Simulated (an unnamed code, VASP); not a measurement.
# Cross-check of Te2W between VASP and the unnamed code

Aim: how closely do two programs agree when they are given the same cell, functional and k mesh? Of the first pair: The structure shown is the start of the unnamed-code relaxation below; VASP solves that cell, so the two are compared at the walk's first step.

Main program and level: unnamed code; plane waves, with VASP 6.6.1 beside it; LDA.

**1. Starting point**

The cell holds 3 atoms: 1 W and 2 Te. Its edges and angles: a = 3.530 Å, b = 3.530 Å, c = 30.424 Å, α = 90.0°, β = 90.0°, γ = 120.0°. Vacuum lies along c. The height across the vacuum is the one that the program set for its solve, not the one typed.

**2. The unnamed code: relaxation, LDA**

The unnamed code runs on its PAW soft_1 files.

The two programs are compared at the cell with which this relaxation starts, whose forces are those of its first step.

Input file input.yaml:

```yaml
crystal:
  lattice:
    - [3.53, 0.0, 0.0]
    - [-1.765, 3.05707, 0.0]
    - [0.0, 0.0, 20.0]
  atoms:
    - { symbol: W, position: [0.0, 0.0, 0.5] }
    - { symbol: Te, position: [0.333333, 0.666667, 0.5828] }
    - { symbol: Te, position: [0.666667, 0.333333, 0.4172] }
  periodic: [true, true, false]
kpoints:
  mp_grid: { grid: [6, 6, 1] }
hamiltonian:
  xc: lda
  pseudopotentials: { kind: paw, paw: { folder: soft_1 }, xc_functional: pbe }
scf:
  occupations: { method: gaussian, width: 0.1 }
output:
  forces: true
  stress: true
  eigenvalues: true
relax:
  adjacent_minimum: "off"
  f_tol: 0.05
  max_steps: 80
  cell: { stress_2d_tol: 0.02 }
```

Started as:

```
> dft run input.yaml --threads 4 --pin off --max-ram 16384MiB --backend cpu --events-out ev --progress --plain --runs-dir out
```

Numbers of over 12 decimals in the logs are rounded to 6 here.

Output:

```text
Warning: crystal.periodic: the lattice vector that does not repeat stood 0.000° off the slab's normal, 20.000 Å along it as the deck builds it. The run solves the slab on a vector along the normal, 30.424 Å long, with every atom where it was (on the deck's vector they left 16.69 Å outside them, and the widest stretch free of ions among them is 1.66 Å). A fractional position that the run reports is one of the run's ce [...]
Warning: the atoms were moved onto the symmetric positions of the space group found under crystal.symmetry.tolerance 1.0e-5 (fractional; no operation is sought that the atoms, as they stand in a round, miss by more than twice it, and no atom is moved by as much as it), and the run uses the moved positions. Before a round's move an operation carried an atom to 3.53e-6 Å from where it should land, the largest such dist [...]
[...]
SCF 3 converged in 8 iterations: F = -23784.818121 eV  dr2 = 4.02e-8
relax step   3: F+E_penalty+E_count = -23784.81812142 eV  Δ(F+E_penalty+E_count) = -1.054e-1 eV  max|allowed force component| = 1.841e-1 eV/Å  Δτ_max = 0.0094 Å  P = -1.044 N/m  Ω = 311.186 Å³  energy of the carried Pulay correction = +1.498e-3 eV  fix = [c, alpha, beta]  reactions: c -0.000 N/m  (8 SCF iters, dr2 threshold 3.00e-7 eV, accepted)
[...]
relax step   4: F+E_penalty+E_count = -23784.82310283 eV  Δ(F+E_penalty+E_count) = -4.981e-3 eV  max|allowed force component| = 2.234e-2 eV/Å  Δτ_max = 0.0041 Å  P = +0.157 N/m  Ω = 306.954 Å³  energy of the carried Pulay correction = +1.890e-3 eV  fix = [c, alpha, beta]  reactions: c +0.000 N/m  (6 SCF iters, dr2 threshold 3.00e-7 eV, accepted)
[...]
relax step   5: F+E_penalty+E_count = -23784.82314335 eV  Δ(F+E_penalty+E_count) = -4.052e-5 eV  max|allowed force component| = 6.228e-4 eV/Å  Δτ_max = 0.0000 Å  P = -0.000 N/m  Ω = 307.566 Å³  energy of the carried Pulay correction = +1.833e-3 eV  fix = [c, alpha, beta]  reactions: c -0.000 N/m  (5 SCF iters, dr2 threshold 3.48e-8 eV, accepted)
[...]
relax step   6: F+E_penalty+E_count = -23784.82160765 eV  Δ(F+E_penalty+E_count) = +1.536e-3 eV  max|allowed force component| = 8.976e-4 eV/Å  Δτ_max = 0.0000 Å  P = -0.013 N/m  Ω = 307.566 Å³  fix = [c, alpha, beta]  reactions: c -0.000 N/m  stress off target by 1.32e-2 N/m on what of the cell is left free  SCF on the basis re-selected at this cell (its energy is not comparable with the rows above)  (7 SCF iters)
basis re-selected at this cell: Δ(F+E_penalty+E_count) = +1.536e-3 eV, ΔP = -0.013 N/m vs the last step (what re-selecting the basis moved, of the pressure what is left beyond the Pulay correction that the steps carried, after the strain that the cell walked since its last selection, with what the two solves' SCF thresholds leave and, on support functions, any second-order correction that the steps lacked; it is no m [...]
SCF converged after 7 iterations
Free energy (F): -23784.821608 eV
Harris-Foulkes:  -23784.821608 eV  (|F-HF|=6.18e-11)
Internal energy: -23784.810712 eV  (E = F + TS)
E sigma→0 (E₀):  -23784.816160 eV
Entropy (-TS):   -0.010896 eV (-3.632 meV/atom)
Fermi energy:    -4.097239 eV
--- Per-component energies (eV) ---
  E_band       = -1416.860036
  E_kinetic    = 773.541449
  E_local      = -112070.810469  (includes V_loc(G=0)·N_el)
  E_nonlocal   = 125.217202
  E_hartree    = 55580.093253
  E_xc         = -510.752739
  E_vxc        = -437.923087  (∫ρ·V_xc dr)
  E_paw        = -17363.978224  (= ΣΔE_a)
  E_vpaw       = -967.072002  (= ΣTr[D̂ρ^β])
  E_aug_tail   = 0.000291  (compensation charges beyond the density's cutoff)
  E_ewald      = 49680.237992
  E_core_change = 1.640534  (= ΣΔE_core)
  E_smearing   = -0.010896  (= −TS)
  E_closure    = 0.000000  (closes the sum)
  Σ components = -23784.821608   (vs F -23784.821608, Δ=0.00e0)
--- Forces (eV/Å), atoms counted from 1 ---
  atom   1  W      0.00000000     0.00000000     0.00000000
  atom   2  Te     0.00000000    -0.00000000     0.00089762
  atom   3  Te    -0.00000000     0.00000000    -0.00089762
  max |Σ_I F_I| component: 0.00e0 eV/Å
--- 2D stress c σ (N/m, compression-positive) ---
       -0.013223       0.000000      -0.000000
        0.000000      -0.013223      -0.000000
       -0.000000      -0.000000      -0.000000
  P = ½ c Tr σ = -0.0132 N/m
--- Band table (eV; the first three rows and the last of 7) ---
  k-point 0: bands = ["-78.6869", "-42.9171", "-42.8791", "-42.8791", "-41.4964", "-41.4964", "-41.4836", "-41.4836", "-41.4354", "-41.4354", "-41.4239", "-41.4222", "-41.4170", "-41.4170", "-18.3816", "-17.3302", "-10.8675", "-7.4683", "-6.8617", "-6.8617", "-5.8392", "-4.9064", "-4.9064", "-2.7065", "-2.7065", "-0.9059 (-0.9068°)", "-0.5684", "-0.2311"]
  k-point 1: bands = ["-78.6855", "-42.9233", "-42.9132", "-42.8894", "-41.4910", "-41.4890", "-41.4869", "-41.4783", "-41.4356", "-41.4315", "-41.4248", "-41.4179", "-41.4147", "-41.4137", "-17.9199", "-17.0400", "-10.3234", "-8.3418", "-6.8060", "-6.7128", "-6.2373", "-5.5889", "-5.3661", "-3.6730", "-2.6257", "-1.9356", "-0.6865", "-0.3782"]
  k-point 2: bands = ["-78.6826", "-42.9847", "-42.9322", "-42.9098", "-41.4945", "-41.4846", "-41.4744", "-41.4670", "-41.4406", "-41.4360", "-41.4111", "-41.4104", "-41.4077", "-41.4011", "-16.7286", "-16.2803", "-9.8030", "-9.3497", "-8.8026", "-7.0375", "-7.0233", "-6.2377", "-5.2039", "-3.5597", "-2.9843", "-1.7171", "-0.8067", "-0.0393"]
  k-point 6: bands = ["-78.6805", "-42.9804", "-42.9804", "-42.9411", "-41.4809", "-41.4774", "-41.4774", "-41.4646", "-41.4413", "-41.4276", "-41.4276", "-41.3979", "-41.3979", "-41.3929", "-15.4188", "-15.4188", "-10.1552", "-9.6334", "-9.6334", "-8.4085", "-7.6479", "-7.6479", "-4.0489", "-4.0489", "-3.4634", "-1.3615", "-1.3615", "-0.8858"]
  ° read free of the cell's end (the report's vacuum.weakly_bound_levels)
--- Relaxed structure (5 steps of the walk, 5 accepted, 1 SCFs on fresh bases) ---
  F+E_penalty+E_count = -23784.82160765 eV   max|allowed force component| = 8.976e-4 eV/Å   (the final SCF, on the basis selected at the relaxed cell)
  cell:  # Å, volume = 307.5658 Å³
    - [3.416611, 0.0, 0]
    - [-1.708305, 2.958872, 0]
    - [0, 0, 30.424]
  atoms:
    - { symbol: W, position: [0, 0, 0.328688] }
    - { symbol: Te, position: [0.333333, 0.666667, 0.389699] }
    - { symbol: Te, position: [0.666667, 0.333333, 0.267677] }
```

The job ended after 7.3 s (4 threads of Arm Neoverse V2, shared host; peak memory 0.56 GiB).

Reading the cycles: dr2 is the Hartree energy of the density residual (eV), the measure of convergence; HF is the Harris–Foulkes estimate of the energy, which meets the free energy F at convergence.

**3. VASP: single point, LDA, start cell, pair 1**

The same cell, functional (in two slightly different forms), mesh and smearing now go to VASP, with its own data sets.

Lines of VASP's logs that name or quote its potential files are left out.

Input file INCAR:

```
SYSTEM = Te2W
PREC = Accurate
ENCUT = 520
EDIFF = 1E-06
NELM = 120
ISMEAR = 0
SIGMA = 0.1
LREAL = .FALSE.
ALGO = Normal
GGA = CA
NBANDS = 15
LASPH = .TRUE.
LORBIT = 11
LWAVE = .FALSE.
LCHARG = .FALSE.
ISIF = 2
LDIPOL = .TRUE.
IDIPOL = 3
DIPOL = 0.5 0.5 0.329
LVHAR = .TRUE.
GGA_COMPAT = .FALSE.
NELMDL = -8
KPAR = 2
```

Input file POSCAR:

```
Te2W
1.0
    3.5300000000      0.0000000000      0.0000000000
   -1.7650000000      3.0570700000      0.0000000000
    0.0000000000      0.0000000000     30.4240000000
W Te
1 2
Direct
    0.0000000000      0.0000000000      0.3286878780
    0.3333333879      0.6666667757      0.3831185906
    0.6666666121      0.3333332243      0.2742571654
```

Input file KPOINTS:

```
Automatic mesh
0
Gamma
6 6 1
0 0 0
```

Potentials, in the order of the species: W and Te (LDA family, release 64).

Started as:

```
> mpirun -np 2 vasp_std
```

Output:

```text
[banner, memory and clock lines left out]
running    2 mpi-ranks, on    1 nodes
 distrk:  each k-point on    1 cores,    2 groups
 distr:  one band on    1 cores,    1 groups

 POSCAR found type information on POSCAR W Te
 POSCAR found :  2 types and       3 ions
 LDA part: xc-table for (Slater(with rela. corr.)+CA(PZ))
 , standard interpolation
 POSCAR, INCAR and KPOINTS ok, starting setup
 FFT: planning ... GRIDC
 FFT: planning ... GRID_SOFT
 FFT: planning ... GRID
 WAVECAR not read
 entering main loop
       N       E                     dE             d eps       ncg     rms          rms(c)
DAV:   1     0.123849177884E+03    0.12385E+03   -0.51822E+03   210   0.819E+02
DAV:   2    -0.777292081926E+01   -0.13162E+03   -0.12290E+03   358   0.140E+02
DAV:   3    -0.213003819499E+02   -0.13527E+02   -0.13335E+02   294   0.560E+01
DAV:   4    -0.217015389932E+02   -0.40116E+00   -0.39843E+00   275   0.126E+01
DAV:   5    -0.217143611369E+02   -0.12822E-01   -0.12819E-01   357   0.205E+00
DAV:   6    -0.217145869009E+02   -0.22576E-03   -0.22576E-03   291   0.216E-01
DAV:   7    -0.217145921236E+02   -0.52228E-05   -0.52230E-05   356   0.335E-02
DAV:   8    -0.217145922591E+02   -0.13550E-06   -0.13550E-06   258   0.388E-03    0.219E+01
DAV:   9    -0.212436539627E+02    0.47094E+00   -0.79601E-01   273   0.545E+00    0.106E+01
DAV:  10    -0.211017142568E+02    0.14194E+00   -0.53634E-01   252   0.463E+00    0.311E+00
DAV:  11    -0.210646147553E+02    0.37100E-01   -0.71445E-02   252   0.219E+00    0.914E-01
DAV:  12    -0.210625918728E+02    0.20229E-02   -0.29395E-02   280   0.996E-01    0.361E-01
DAV:  13    -0.210619134162E+02    0.67846E-03   -0.50820E-03   281   0.454E-01    0.136E-01
DAV:  14    -0.210620723422E+02   -0.15893E-03   -0.52715E-04   273   0.175E-01    0.635E-02
DAV:  15    -0.210622598192E+02   -0.18748E-03   -0.17898E-04   266   0.750E-02    0.737E-02
DAV:  16    -0.210625586746E+02   -0.29886E-03   -0.11730E-04   259   0.458E-02    0.151E-02
DAV:  17    -0.210627231033E+02   -0.16443E-03   -0.10852E-05   267   0.152E-02    0.640E-03
DAV:  18    -0.210628810557E+02   -0.15795E-03   -0.21594E-05   259   0.141E-02    0.167E-02
DAV:  19    -0.210629587552E+02   -0.77699E-04   -0.57212E-06   258   0.671E-03    0.782E-03
DAV:  20    -0.210629781245E+02   -0.19369E-04   -0.41634E-07   254   0.215E-03    0.196E-03
DAV:  21    -0.210630003120E+02   -0.22187E-04   -0.10120E-06   213   0.366E-03    0.275E-03
DAV:  22    -0.210630059615E+02   -0.56494E-05   -0.22278E-07   231   0.183E-03    0.291E-03
DAV:  23    -0.210630098318E+02   -0.38703E-05   -0.11099E-07   203   0.120E-03    0.747E-04
DAV:  24    -0.210630102034E+02   -0.37159E-06   -0.10648E-08   245   0.372E-04
   1 F= -.21063010E+02 E0= -.21062964E+02  d E =-.933052E-04
```

Hardware: 2 MPI ranks of Intel Xeon 6975P-C (Granite Rapids), shared host.

Parts of OUTCAR (step 3):

```text
ion  position               nearest neighbor table
   1  0.000  0.000  0.329-   3 2.63   2 2.63   3 2.63   2 2.63   3 2.63   2 2.63
   2  0.333  0.667  0.383-   1 2.63   1 2.63   1 2.63
   3  0.667  0.333  0.274-   1 2.63   1 2.63   1 2.63

  LATTYP: Found a hexagonal cell.
 ALAT       =     3.5300000000
 C/A-ratio  =     8.6186968839

 Subroutine GETGRP returns: Found 12 space group operations
 (whereof  6 operations were pure point group operations)

The static configuration has the point symmetry C_3v.
 The point group associated with its full space group is D_3d.

 Found      7 irreducible k-points:

   k-points           NKPTS =      7   k-points in BZ     NKDIM =      7   number of bands    NBANDS=     15

   dimension x,y,z NGX =    28 NGY =   28 NGZ =  240
   dimension x,y,z NGXF=    56 NGYF=   56 NGZF=  480

   ENCUT  =  520.0 eV  38.22 Ry    6.18 a.u.   6.56  6.56 56.57*2*pi/ulx,y,z

   NELECT =      18.0000    total number of electrons

 k-points in reciprocal lattice and weights: Automatic mesh
   0.00000000  0.00000000  0.00000000       0.028
   0.16666667 -0.00000000  0.00000000       0.167
   0.33333333  0.00000000  0.00000000       0.167
   0.50000000  0.00000000  0.00000000       0.083
   0.16666667  0.16666667  0.00000000       0.167
   0.33333333  0.16666667  0.00000000       0.333
   0.33333333  0.33333333  0.00000000       0.056

 dipolmoment           0.000000      0.000000      0.000012 electrons x Angstroem

 average (electrostatic) potential at core
       1 -47.9718       2 -97.2734       3 -97.2734

 E-fermi :  -1.4568

 k-point     1 :       0.0000    0.0000    0.0000
  band No.  band energies     occupation
    ...
      5      -5.2528      2.00000
      6      -4.1470      2.00000
      7      -2.7244      2.00000
      8      -2.7244      2.00000
      9      -2.5219      2.00000
     10      -0.7373      0.00000
     11      -0.7373      0.00000
     12       2.0316      0.00000
     13       2.2300      0.00000
     14       2.6483      0.00000
    ...

 k-point     2 :       0.1667   -0.0000    0.0000
  band No.  band energies     occupation
    ...
      5      -5.0752      2.00000
      6      -4.3358      2.00000
      7      -3.4015      2.00000
      8      -3.3003      2.00000
      9      -2.7181      2.00000
     10      -0.9939      0.00000
     11      -0.3975      0.00000
     12       0.9343      0.00000
     13       2.1345      0.00000
     14       2.5519      0.00000
    ...

 k-point     3 :       0.3333    0.0000    0.0000
  band No.  band energies     occupation
    ...
      5      -6.2477      2.00000
      6      -5.1529      2.00000
      7      -4.0043      2.00000
      8      -3.3428      2.00000
      9      -3.3219      2.00000
     10      -0.7535      0.00000
     11      -0.7246      0.00000
     12       1.3188      0.00000
     13       2.1696      0.00000
     14       2.5832      0.00000
    ...

  Total        2.4785823      2.4785828      6.7533536     -0.0000000      0.0000000      0.0000000
  in kB       12.0953243     12.0953269     32.9559376     -0.0000000      0.0000000      0.0000000
  external PRESSURE =      19.0488629 kB  Pullay stress =       0.0000000 kB

  energy-cutoff  :      520.00
  volume of cell :      328.32
      direct lattice vectors                 reciprocal lattice vectors
     3.530000000  0.000000000  0.000000000     0.283286119  0.163555300  0.000000000
    -1.765000000  3.057070000  0.000000000     0.000000000  0.327110599  0.000000000
     0.000000000  0.000000000 30.424000000     0.000000000  0.000000000  0.032868788

 POSITION                                       TOTAL-FORCE (eV/Angst)
 -----------------------------------------------------------------------------------
      0.00000      0.00000     10.00000        -0.000000     -0.000000      0.000000
      0.00000      2.03805     11.65600         0.000000     -0.000000      2.041848
      1.76500      1.01902      8.34400        -0.000000      0.000000     -2.041848
 -----------------------------------------------------------------------------------
    total drift:                               -0.000000      0.000000      0.000114

  FREE ENERGIE OF THE ION-ELECTRON SYSTEM (eV)
  ---------------------------------------------------
  free  energy   TOTEN  =       -21.0630102034 eV

  energy  without entropy=      -21.0629168981  energy(sigma->0) =      -21.06296355

 vacuum level on the upper side and lower side of the slab         2.770         2.770

 total charge
# of ion       s       p       d       tot
------------------------------------------
    1        0.582   0.602   4.354   5.538
    2        1.387   2.042   0.091   3.520
    3        1.387   2.042   0.091   3.520
--------------------------------------------------
tot          3.356   4.687   4.536  12.579

[... 3 further parts left out ...]
```

This run has no spin polarisation, so a moment on W, if there is one, isn't seen. The data set W keeps the semicore shell frozen, which is cheaper and a little less accurate.

**4. Comparison**

Known differences besides the potentials themselves: the two LDA forms differ slightly; the unnamed code cuts the interaction across the vacuum, VASP repeats the sheet with a dipole correction (LDIPOL); the data sets hold 46 valence electrons in the unnamed code (on its PAW soft_1 files) and 18 in VASP; VASP's log shows a relativistic correction to its local exchange, the unnamed code's none; the unnamed code takes its cutoff from its data sets, VASP runs at 520 eV. Total energies have different zeros and are not compared.

Forces (eV/Å; atoms numbered as in POSCAR):

```
atom       unnamed x, y, z          VASP x, y, z
  W1   0.000, 0.000, 0.000   0.000, 0.000, 0.000
 Te2   0.000, 0.000, 2.011   0.000, 0.000, 2.042
 Te3  0.000, 0.000, -2.011  0.000, 0.000, -2.042
```

The forces differ by 15 meV/Å r.m.s., which is 1.5 % of the r.m.s. force of 0.963 eV/Å (both taken over all components). Where the cell holds vacuum, a pressure given here is an average over it and none of the material.

**5. The unnamed code: relaxation, LDA**

This run makes the geometry at which the two programs are then compared.

The structure compared here is the end of the unnamed-code relaxation.

This is the run of step 2 again, met here at its other cell.

**6. VASP: single point, LDA, relaxed cell, pair 2**

The same cell, functional (in two slightly different forms), mesh and smearing now go to VASP, with its own data sets.

INCAR is that of step 3.

Input file POSCAR:

```
Te2W
1.0
    3.4166109534      0.0000000000      0.0000000000
   -1.7083054767      2.9588718805      0.0000000000
    0.0000000000      0.0000000000     30.4240000000
W Te
1 2
Direct
    0.0000000000      0.0000000000      0.3286878780
    0.3333333333      0.6666666667      0.3896989849
    0.6666666667      0.3333333333      0.2676767711
```

KPOINTS is that of step 3.

Started as:

```
> mpirun -np 2 vasp_std
```

Output:

```text
[... set-up lines as in an earlier step ...]
 entering main loop
       N       E                     dE             d eps       ncg     rms          rms(c)
DAV:   1     0.120022255097E+03    0.12002E+03   -0.52757E+03   210   0.823E+02
DAV:   2    -0.760271674686E+01   -0.12762E+03   -0.11927E+03   345   0.138E+02
DAV:   3    -0.216745175226E+02   -0.14072E+02   -0.13815E+02   308   0.576E+01
DAV:   4    -0.221173386265E+02   -0.44282E+00   -0.43969E+00   260   0.132E+01
[...]
DAV:  23    -0.214079465092E+02   -0.43661E-05   -0.19309E-07   210   0.176E-03    0.190E-03
DAV:  24    -0.214079500484E+02   -0.35392E-05   -0.10748E-07   203   0.114E-03    0.103E-03
DAV:  25    -0.214079505491E+02   -0.50074E-06   -0.17342E-08   231   0.531E-04
   1 F= -.21407951E+02 E0= -.21402583E+02  d E =-.107360E-01
```

Parts of OUTCAR (step 6):

```text
  Total       -0.1080049     -0.1080049     -0.0277021      0.0000000      0.0000000      0.0000000
  in kB       -0.5626209     -0.5626209     -0.1443064      0.0000000      0.0000000      0.0000000
  external PRESSURE =      -0.4231827 kB  Pullay stress =       0.0000000 kB

 POSITION                                       TOTAL-FORCE (eV/Angst)
 -----------------------------------------------------------------------------------
      0.00000      0.00000     10.00000         0.000000      0.000000     -0.000000
     -0.00000      1.97258     11.85620        -0.000000      0.000000     -0.004796
      1.70831      0.98629      8.14380         0.000000     -0.000000      0.004796
 -----------------------------------------------------------------------------------
    total drift:                                0.000000     -0.000000      0.000119

  FREE ENERGIE OF THE ION-ELECTRON SYSTEM (eV)
  ---------------------------------------------------
  free  energy   TOTEN  =       -21.4079505491 eV

  energy  without entropy=      -21.3972145649  energy(sigma->0) =      -21.40258256

[... 1 part as in an earlier step ...]

[... 2 further parts left out ...]
[key lines of the parts left out:]
E-fermi :  -1.1933
```

The run ends at a pressure of -0.04 GPa, with forces up to 0.0048 eV/Å.

(Continued in part 2 of 2.)

[Lines on the potential files, build, host, timing and source positions are cut from VASP's logs without a mark.]

[Logs are printed without paths, hosts, clocks, repeated set-up lines and the standing remarks that a program may print on its own settings, such as how far it seeks lower states.]

[Hosts, paths, dates, database ids (printed as entryN), source tags and the programs' standing remarks are cut or masked in the printed files.]

[VASP runs that did not converge can be left out without a line of their own.]
